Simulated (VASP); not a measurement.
# TcS2 (R-3m) in VASP: a series of runs, part 2 of 2

VASP 6.6.1. Earlier steps stand in the parts before.

## Step 3: Single point, LDA+U, collinear spin, ferromagnetic start

The input, INCAR:

```
SYSTEM = TcS2
  ALGO = Normal
  EDIFF = 1E-6
  ENCUT = 520
  GGA = CA
  ISIF = 2
  ISMEAR = 0
  ISPIN = 2
  LASPH = .True.
  LCHARG = .False.
  LDAU = .True.
  LDAUJ = 0 0
  LDAUL = 2 -1
  LDAUPRINT = 1
  LDAUTYPE = 2
  LDAUU = 7 0
  LMAXMIX = 4
  LORBIT = 11
  LREAL = .False.
  LWAVE = .False.
  MAGMOM = 0.5 0 0
  NELM = 60
  PREC = Accurate
  SIGMA = 0.05
```

The input, KPOINTS:

```
k-points
0
Gamma
  6 6 6
  0 0 0
```

The input, POSCAR:

```
TcS2
1.0
    1.8329162900      1.0582347200      5.5415962700
   -1.8329162900      1.0582347200      5.5415962700
    0.0000000000     -2.1164694300      5.5415962700
Tc S
1 2
Direct
    0.0000000000      0.0000000000      0.0000000000
    0.2520000000      0.2520000000      0.2520000000
    0.7480000000      0.7480000000      0.7480000000
```

Potentials or basis: VASP PAW LDA potentials, release 64 (Tc_pv, S).

Launch:

```
$ cat potpaw_LDA.64/Tc_pv/POTCAR potpaw_LDA.64/S/POTCAR > POTCAR
$ mpirun -np 1 vasp_std > vasp.out
```

OUTCAR:

```text
SYSTEM = TcS2
   EDIFF = 1E-6
   ENCUT = 520
   GGA = CA
   ISIF = 2
   ISMEAR = 0
   ISPIN = 2
   LASPH = .True.
   LORBIT = 11
   LREAL = .False.
   NELM = 60
   PREC = Accurate

 ion  position               nearest neighbor table
   1  0.000  0.000  0.000-   3 2.51   3 2.51   2 2.51   2 2.51   3 2.51   2 2.51
   2  0.252  0.252  0.252-   1 2.51   1 2.51   1 2.51
   3  0.748  0.748  0.748-   1 2.51   1 2.51   1 2.51

  LATTYP: Found a trigonal (rhomboedric) cell.
 ALAT       =     5.9320091089
 COS(alpha) =     0.8090535268

  Lattice vectors:

 A1 = (   1.8329162900,   1.0582347200,   5.5415962700)
 A2 = (  -1.8329162900,   1.0582347200,   5.5415962700)
 A3 = (   0.0000000000,  -2.1164694300,   5.5415962700)

Analysis of symmetry for initial positions (statically):
=====================================================================
 Subroutine PRICEL returns:
 Original cell was already a primitive cell.

 Routine SETGRP: Setting up the symmetry group for a
 trigonal (rhombohedral) supercell.

 Subroutine GETGRP returns: Found 12 space group operations
 (whereof 12 operations were pure point group operations)
 out of a pool of 12 trial point group operations.

The static configuration has the point symmetry D_3d.

Analysis of symmetry for dynamics (positions and initial velocities):
=====================================================================
 Subroutine PRICEL returns:
 Original cell was already a primitive cell.

 Routine SETGRP: Setting up the symmetry group for a
 trigonal (rhombohedral) supercell.

 Subroutine GETGRP returns: Found 12 space group operations
 (whereof 12 operations were pure point group operations)
 out of a pool of 12 trial point group operations.

The dynamic configuration has the point symmetry D_3d.

Analysis of structural, dynamic, and magnetic symmetry:
=====================================================================
 Subroutine PRICEL returns:
 Original cell was already a primitive cell.

 Routine SETGRP: Setting up the symmetry group for a
 trigonal (rhombohedral) supercell.

 Subroutine GETGRP returns: Found 12 space group operations
 (whereof 12 operations were pure point group operations)
 out of a pool of 12 trial point group operations.

The overall configuration has the point symmetry D_3d.

 Subroutine INISYM returns: Found 12 space group operations
 (whereof 12 operations are pure point group operations),
 and found     1 'primitive' translations

----------------------------------------------------------------------------------------

                                     Primitive cell

  volume of cell :      64.4927

  direct lattice vectors                    reciprocal lattice vectors
     1.832916290  1.058234720  5.541596270     0.272789326  0.157494991  0.060151140
    -1.832916290  1.058234720  5.541596270    -0.272789326  0.157494991  0.060151140
     0.000000000 -2.116469430  5.541596270     0.000000000 -0.314989981  0.060151140

  length of vectors
[... 117 lines left out ...]
   LEPSILON=     F    determine dielectric tensor
   LRPA    =     F    only Hartree local field effects (RPA)
 spin polarized calculation
 Gauss-broadening in eV      SIGMA  =   0.05
  energy-cutoff  :      520.00
  volume of cell :       64.49
 maximum number of plane-waves:      1751
 NGX is ok and might be reduce to    48
   NGX = 23   NGY = 23   NGZ = 23

atom =   1  type =  1  l = 2

 onsite density matrix

spin component  1

  0.8108  0.0000  0.0000 -0.1531  0.0000
  0.0000  0.7215  0.0000  0.0000 -0.1531
  0.0000  0.0000  0.9269 -0.0000  0.0000
 -0.1531  0.0000 -0.0000  0.7215  0.0000
  0.0000 -0.1531  0.0000  0.0000  0.8108

spin component  2

  0.1612 -0.0000 -0.0000  0.1251  0.0000
 -0.0000  0.2172  0.0000 -0.0000  0.1251
 -0.0000  0.0000  0.0577 -0.0000  0.0000
  0.1251 -0.0000 -0.0000  0.2172  0.0000
  0.0000  0.1251  0.0000  0.0000  0.1612

 occupancies and eigenvectors

  o =  0.0577  v =  0.0000  0.0000  0.0000  0.0000  0.0000  0.0000  0.0000  1.0000  0.0000 -0.0000      0.0000  0.0000  0.0000  0.0000  0.0000  0.0000  0.0000  0.0000  0.0000  0.0000
  o =  0.0610  v =  0.0000  0.0000  0.0000  0.0000  0.0000 -0.7806  0.0000 -0.0000  0.6251  0.0000      0.0000  0.0000  0.0000  0.0000  0.0000  0.0000  0.0000  0.0000  0.0000  0.0000
  o =  0.0610  v =  0.0000  0.0000  0.0000  0.0000  0.0000  0.0000 -0.6251  0.0000  0.0000  0.7806      0.0000  0.0000  0.0000  0.0000  0.0000  0.0000  0.0000  0.0000  0.0000  0.0000
  o =  0.3174  v =  0.0000  0.0000  0.0000  0.0000  0.0000  0.6251  0.0000 -0.0000  0.7806  0.0000      0.0000  0.0000  0.0000  0.0000  0.0000  0.0000  0.0000  0.0000  0.0000  0.0000
  o =  0.3174  v =  0.0000  0.0000  0.0000  0.0000  0.0000  0.0000 -0.7806 -0.0000  0.0000 -0.6251      0.0000  0.0000  0.0000  0.0000  0.0000  0.0000  0.0000  0.0000  0.0000  0.0000
  o =  0.6067  v =  0.5999 -0.0000  0.0000  0.8001 -0.0000  0.0000  0.0000  0.0000  0.0000  0.0000      0.0000  0.0000  0.0000  0.0000  0.0000  0.0000  0.0000  0.0000  0.0000  0.0000
  o =  0.6067  v =  0.0000  0.8001 -0.0000  0.0000  0.5999  0.0000  0.0000  0.0000  0.0000  0.0000      0.0000  0.0000  0.0000  0.0000  0.0000  0.0000  0.0000  0.0000  0.0000  0.0000
  o =  0.9256  v =  0.8001  0.0000  0.0000 -0.5999 -0.0000  0.0000  0.0000  0.0000  0.0000  0.0000      0.0000  0.0000  0.0000  0.0000  0.0000  0.0000  0.0000  0.0000  0.0000  0.0000
  o =  0.9256  v =  0.0000 -0.5999 -0.0000 -0.0000  0.8001  0.0000  0.0000  0.0000  0.0000  0.0000      0.0000  0.0000  0.0000  0.0000  0.0000  0.0000  0.0000  0.0000  0.0000  0.0000
  o =  0.9269  v = -0.0000  0.0000 -1.0000  0.0000 -0.0000  0.0000  0.0000  0.0000  0.0000  0.0000      0.0000  0.0000  0.0000  0.0000  0.0000  0.0000  0.0000  0.0000  0.0000  0.0000

 number of electron      24.9999999 magnetization       2.9996509

 Free energy of the ion-electron system (eV)
  ---------------------------------------------------
  ext. energy  EPLUGINS =         0.00000000
  ---------------------------------------------------
  free energy    TOTEN  =       -15.54734420 eV

  energy without entropy =      -15.54734420  energy(sigma->0) =      -15.54734420

 E-fermi :   5.1222     XC(G=0): -10.1809

 val. band max:        4.8973840188   @ k =   0.0000   0.0000   0.0000
 cond. band min:       5.6628419709   @ k =  -0.3333   0.1667  -0.0000
 fundamental gap:      0.7654579520
 Fermi energy:         5.1221942437

 spin component 1

 k-point     1 :       0.0000    0.0000    0.0000
  band No.  band energies     occupation
      1     -35.9145      1.00000
      2     -35.8749      1.00000
      3     -35.8749      1.00000
      4      -8.6930      1.00000
      5      -6.8175      1.00000
      6      -2.0320      1.00000
[... 895 lines left out ...]
      5      -7.2011      1.00000
      6       0.0099      1.00000
[... 8 lines left out ...]
     15       8.4723      0.00000
     16       8.6884      0.00000

 [... further k-points ...]
[... 5 lines left out ...]
  --------------------------------------------------------------------------------------
  -------------------------------------------------------------------------------------
  Total       -3.2563549     -3.2563549     -1.5530924      0.0000000     -0.0000000      0.0000000
  in kB      -80.8968365    -80.8968370    -38.5830980      0.0000000     -0.0000000      0.0000000
  external PRESSURE =     -66.7922571 kB  Pullay stress =       0.0000000 kB

 VOLUME and BASIS-vectors are now :
 -----------------------------------------------------------------------------
  energy-cutoff  :      520.00
  volume of cell :       64.49
      direct lattice vectors                 reciprocal lattice vectors
     1.832916290  1.058234720  5.541596270     0.272789326  0.157494991  0.060151140
    -1.832916290  1.058234720  5.541596270    -0.272789326  0.157494991  0.060151140
     0.000000000 -2.116469430  5.541596270     0.000000000 -0.314989981  0.060151140

 POSITION                                       TOTAL-FORCE (eV/Angst)
 -----------------------------------------------------------------------------------
      0.00000      0.00000      0.00000         0.000000      0.000000     -0.000000
      0.00000      0.00000      4.18945         0.000000      0.000000      0.595198
      0.00000      0.00000     12.43534         0.000000     -0.000000     -0.595198
 -----------------------------------------------------------------------------------
    total drift:                               -0.000000      0.000000     -0.000000

  FREE ENERGIE OF THE ION-ELECTRON SYSTEM (eV)
  ---------------------------------------------------
  free  energy   TOTEN  =       -15.5473442022 eV

  energy  without entropy=      -15.5473442022  energy(sigma->0) =      -15.54734420

 total charge

# of ion       s       p       d       tot
------------------------------------------
    1        0.359   6.410   4.765  11.534
    2        1.353   2.321   0.000   3.674
    3        1.353   2.321   0.000   3.674
--------------------------------------------------
tot          3.065  11.052   4.765  18.883

 magnetization (x)

# of ion       s       p       d       tot
------------------------------------------
    1        0.044   0.048   3.160   3.252
    2        0.001  -0.118   0.000  -0.116
    3        0.001  -0.118   0.000  -0.116
--------------------------------------------------
tot          0.047  -0.187   3.160   3.019
```

OSZICAR:

```text
N       E                     dE             d eps       ncg     rms          rms(c)
DAV:   1     0.218839603958E+03    0.21884E+03   -0.12825E+04  2144   0.136E+03
DAV:   2    -0.612001278279E+01   -0.22496E+03   -0.22365E+03  2680   0.328E+02
DAV:   3    -0.140241853824E+02   -0.79042E+01   -0.78512E+01  2568   0.702E+01
DAV:   4    -0.141223831794E+02   -0.98198E-01   -0.98138E-01  2504   0.847E+00
DAV:   5    -0.141240624263E+02   -0.16792E-02   -0.16792E-02  2704   0.101E+00    0.142E+01
DAV:   6    -0.142767314353E+02   -0.15267E+00   -0.30745E+01  2064   0.329E+01    0.101E+01
DAV:   7    -0.141066478453E+02    0.17008E+00   -0.10929E+01  2048   0.206E+01    0.685E+00
DAV:   8    -0.154236326346E+02   -0.13170E+01   -0.41357E+00  2104   0.117E+01    0.360E+00
DAV:   9    -0.154819107049E+02   -0.58278E-01   -0.15358E+00  2232   0.706E+00    0.177E+00
DAV:  10    -0.155151362073E+02   -0.33226E-01   -0.22554E-01  2056   0.270E+00    0.102E+00
DAV:  11    -0.155426836355E+02   -0.27547E-01   -0.41994E-02  2200   0.149E+00    0.476E-01
DAV:  12    -0.155457715494E+02   -0.30879E-02   -0.11449E-02  2232   0.899E-01    0.173E-01
DAV:  13    -0.155468652031E+02   -0.10937E-02   -0.14741E-03  2080   0.274E-01    0.101E-01
DAV:  14    -0.155472201049E+02   -0.35490E-03   -0.67950E-04  2208   0.220E-01    0.642E-02
DAV:  15    -0.155473122434E+02   -0.92138E-04   -0.14109E-04  2256   0.972E-02    0.383E-02
DAV:  16    -0.155473286762E+02   -0.16433E-04   -0.44850E-05  2152   0.475E-02    0.194E-02
DAV:  17    -0.155473439468E+02   -0.15271E-04   -0.20894E-05  2040   0.350E-02    0.430E-03
DAV:  18    -0.155473442022E+02   -0.25537E-06   -0.24835E-06  1664   0.105E-02
   1 F= -.15547344E+02 E0= -.15547344E+02  d E =-.108462E-12  mag=     3.0001
```

stdout:

```text
POSCAR found type information on POSCAR TcS
 POSCAR found :  2 types and       3 ions
 scaLAPACK will be used
 LDA part: xc-table for (Slater(with rela. corr.)+CA(PZ))
 , standard interpolation
 POSCAR, INCAR and KPOINTS ok, starting setup
 FFT: planning ... GRIDC
 FFT: planning ... GRID_SOFT
 FFT: planning ... GRID
 WAVECAR not read
 entering main loop
```

It took 4.5 min on 1 thread of Intel Xeon Platinum 8375C at 2.90GHz (Ice Lake), shared host; peak memory 0.28 GiB.

Results:

```
Free energy                                           : -15.5473 eV
Pressure                                              : -6.7 GPa
Largest force                                         : 0.595 eV/Å
Band gap on the k mesh                                : 0.77 eV, indirect (least direct gap 1.25 eV)
Net moment                                            : 3.00 μB per cell
Site moments                                          : Tc +3.25; S -0.12 μB
Valence electrons inside the program's atomic spheres : Tc 11.53; S 3.67
```

Forces on the atoms (eV/Å):
```
Tc   0.000  0.000  0.000
S    0.000  0.000  0.595
S    0.000  0.000 -0.595
```

Eigenvalues of the final occupation matrices:
| site | spin | trace | eigenvalues |
| --- | --- | --- | --- |
| site 1 d | 1 | 3.99 | 0.61 0.61 0.93 0.93 0.93 |
| site 1 d | 2 | 0.81 | 0.06 0.06 0.06 0.32 0.32 |

A k mesh can miss the band edges. The state reached can hang on the start; a lower one may exist.

## Step 4: Single point, LDA+U, collinear spin, ferromagnetic start

The input, INCAR:

```
SYSTEM = TcS2
ALGO     = Normal         ! electronic algorithm
EDIFF    = 1E-6           ! SCF threshold, eV
ENCUT    = 520            ! plane-wave cutoff, eV
ISIF     = 2              ! what is computed and relaxed
ISMEAR   = 0              ! smearing method
ISPIN    = 2              ! spin polarisation
LASPH    = .TRUE.         ! aspherical terms in the spheres
LCHARG   = .FALSE.        ! write CHGCAR
LDAU     = .TRUE.         ! DFT+U
LDAUJ    = 0 0          
LDAUL    = 2 -1           ! shell
LDAUPRINT= 1            
LDAUTYPE = 2            
LDAUU    = 7 0            ! U, eV
LMAXMIX  = 4              ! l up to which the mixer works
LORBIT   = 11             ! projections on sites
LREAL    = .FALSE.        ! projectors in reciprocal space
LWAVE    = .FALSE.        ! write WAVECAR
MAGMOM   = 0.5 0 0        ! initial moments
NBANDS   = 24             ! bands
NELM     = 60             ! most SCF steps
PREC     = Accurate       ! precision mode
SIGMA    = 0.05           ! smearing width, eV
```

The input, KPOINTS:

```
k-points
0
G
  6 6 6
  0 0 0
```

POSCAR is that of step 3.

Launch:

```
$ cat potpaw_LDA.64/Tc_pv/POTCAR potpaw_LDA.64/S/POTCAR > POTCAR
$ mpirun -np 1 vasp_std > vasp.out
```

It took 5.6 min on 1 thread of Intel Xeon Platinum 8375C at 2.90GHz (Ice Lake), shared host; peak memory 0.29 GiB.

It converged, with:

* Free energy: -15.5473 eV
* Pressure: -6.7 GPa
* Largest force: 0.595 eV/Å
* Band gap on the k mesh: 0.77 eV, indirect (least direct gap 1.25 eV)
* Net moment: 3.00 μB per cell
* Site moments: Tc +3.25; S -0.12 μB
* Valence electrons inside the program's atomic spheres: Tc 11.53; S 3.67

Forces in eV/Å, atoms in the order of the input:
```
Tc   0.000  0.000  0.000
S    0.000  0.000  0.595
S    0.000  0.000 -0.595
```

Stress tensor (GPa, compression positive):
```
-8.09  0.00  0.00
 0.00 -8.09  0.00
 0.00  0.00 -3.86
```

Levels at points of the mesh, in eV from the valence-band top:
Spin up:
```tsv
k point	band 10	band 11	band 12	band 13	band 14	band 15	band 16	band 17	band 18	band 19
(0.00, 0.00, 0.00)	-4.71	-2.73	-0.60	-0.60	0.00	1.99	1.99	4.76	5.01	8.01
(0.50, 0.00, 0.00)	-3.81	-3.75	-2.65	-2.18	-1.90	1.41	1.61	5.92	6.34	8.27
(0.50, 0.50, 0.00)	-4.26	-3.53	-3.02	-2.23	-1.47	2.18	2.29	4.62	5.35	7.60
(0.50, 0.50, 0.50)	-4.67	-2.21	-1.63	-0.83	-0.83	2.18	2.18	5.42	6.52	8.61
```
Spin down:
| k point | band 7 | band 8 | band 9 | band 10 | band 11 | band 12 | band 13 | band 14 | band 15 | band 16 |
| --- | --- | --- | --- | --- | --- | --- | --- | --- | --- | --- |
| (0.00, 0.00, 0.00) | -3.51 | -3.51 | -0.64 | -0.64 | -0.08 | 1.51 | 1.51 | 2.61 | 3.62 | 3.62 |
| (0.50, 0.00, 0.00) | -3.68 | -3.25 | -3.22 | -2.16 | -1.86 | 1.46 | 2.42 | 2.76 | 3.85 | 3.94 |
| (0.50, 0.50, 0.00) | -4.18 | -3.04 | -2.20 | -2.08 | -1.47 | 0.87 | 2.57 | 2.87 | 4.19 | 4.24 |
| (0.50, 0.50, 0.50) | -3.44 | -3.32 | -2.28 | -0.87 | -0.87 | 1.48 | 1.48 | 2.32 | 3.87 | 3.87 |

Eigenvalues of the final occupation matrices:
```tsv
site	spin	trace	eigenvalues
site 1 d	1	3.99	0.61 0.61 0.93 0.93 0.93
site 1 d	2	0.81	0.06 0.06 0.06 0.32 0.32
```

## Step 5: Single point, LDA+U, collinear spin, ferromagnetic start

The input, INCAR:

```
PREC = Accurate ; ENCUT = 520
EDIFF = 1E-6 ; ISMEAR = 0
SIGMA = 0.05 ; LREAL = False
LASPH = True ; NELM = 60
ALGO = Normal ; ISIF = 2
LWAVE = False ; LCHARG = False
ISPIN = 2 ; MAGMOM = 0.5 0 0
LORBIT = 11 ; LMAXMIX = 4
LDAU = True ; LDAUTYPE = 2
LDAUL = 2 -1 ; LDAUU = 7 0
LDAUJ = 0 0 ; LDAUPRINT = 1
```

The input, KPOINTS:

```
regular mesh
0
Gamma
  6 6 6
```

POSCAR is that of step 4.

Potentials or basis: VASP PAW LDA potentials, release 64 (Tc_pv, S).

Launch:

```
$ cat potpaw_LDA.64/Tc_pv/POTCAR potpaw_LDA.64/S/POTCAR > POTCAR
$ mpirun -np 1 vasp_std > vasp.out
```

OUTCAR:

```text
PREC = Accurate
   ENCUT = 520
   EDIFF = 1E-6
   ISMEAR = 0
   LREAL = False
   LASPH = True
   NELM = 60
   ISIF = 2
   ISPIN = 2
   LORBIT = 11

 ion  position               nearest neighbor table
   1  0.000  0.000  0.000-   3 2.51   3 2.51   2 2.51   2 2.51   3 2.51   2 2.51
   2  0.252  0.252  0.252-   1 2.51   1 2.51   1 2.51
   3  0.748  0.748  0.748-   1 2.51   1 2.51   1 2.51

  LATTYP: Found a trigonal (rhomboedric) cell.
 ALAT       =     5.9320091089
 COS(alpha) =     0.8090535268

  Lattice vectors:

 A1 = (   1.8329162900,   1.0582347200,   5.5415962700)
 A2 = (  -1.8329162900,   1.0582347200,   5.5415962700)
[... 1170 lines left out ...]
  energy-cutoff  :      520.00
  volume of cell :       64.49
      direct lattice vectors                 reciprocal lattice vectors
     1.832916290  1.058234720  5.541596270     0.272789326  0.157494991  0.060151140
    -1.832916290  1.058234720  5.541596270    -0.272789326  0.157494991  0.060151140
     0.000000000 -2.116469430  5.541596270     0.000000000 -0.314989981  0.060151140

 POSITION                                       TOTAL-FORCE (eV/Angst)
 -----------------------------------------------------------------------------------
      0.00000      0.00000      0.00000         0.000000      0.000000     -0.000000
      0.00000      0.00000      4.18945         0.000000      0.000000      0.595198
      0.00000      0.00000     12.43534         0.000000     -0.000000     -0.595198
 -----------------------------------------------------------------------------------
    total drift:                               -0.000000      0.000000     -0.000000

  FREE ENERGIE OF THE ION-ELECTRON SYSTEM (eV)
  ---------------------------------------------------
  free  energy   TOTEN  =       -15.5473442022 eV

  energy  without entropy=      -15.5473442022  energy(sigma->0) =      -15.54734420

 total charge

# of ion       s       p       d       tot
------------------------------------------
    1        0.359   6.410   4.765  11.534
    2        1.353   2.321   0.000   3.674
    3        1.353   2.321   0.000   3.674
--------------------------------------------------
tot          3.065  11.052   4.765  18.883

 magnetization (x)

# of ion       s       p       d       tot
------------------------------------------
    1        0.044   0.048   3.160   3.252
    2        0.001  -0.118   0.000  -0.116
    3        0.001  -0.118   0.000  -0.116
--------------------------------------------------
tot          0.047  -0.187   3.160   3.019
```

Wall time 3.9 min (1 thread of Intel Xeon Platinum 8375C at 2.90GHz (Ice Lake), shared host); peak memory 0.28 GiB.

Results:

| Item | Value |
| --- | --- |
| Free energy | -15.5473 eV |
| Pressure | -6.7 GPa |
| Largest force | 0.595 eV/Å |
| Band gap on the k mesh | 0.77 eV, indirect (least direct gap 1.25 eV) |
| Net moment | 3.00 μB per cell |
| Site moments | Tc +3.25; S -0.12 μB |
| Valence electrons inside the program's atomic spheres | Tc 11.53; S 3.67 |

Forces in eV/Å, atoms in the order of the input:
```
Tc   0.000  0.000  0.000
S    0.000  0.000  0.595
S    0.000  0.000 -0.595
```

Eigenvalues of the final occupation matrices:
```tsv
site	spin	trace	eigenvalues
site 1 d	1	3.99	0.61 0.61 0.93 0.93 0.93
site 1 d	2	0.81	0.06 0.06 0.06 0.32 0.32
```

A k mesh can miss the band edges. The state reached can hang on the start; a lower one may exist.
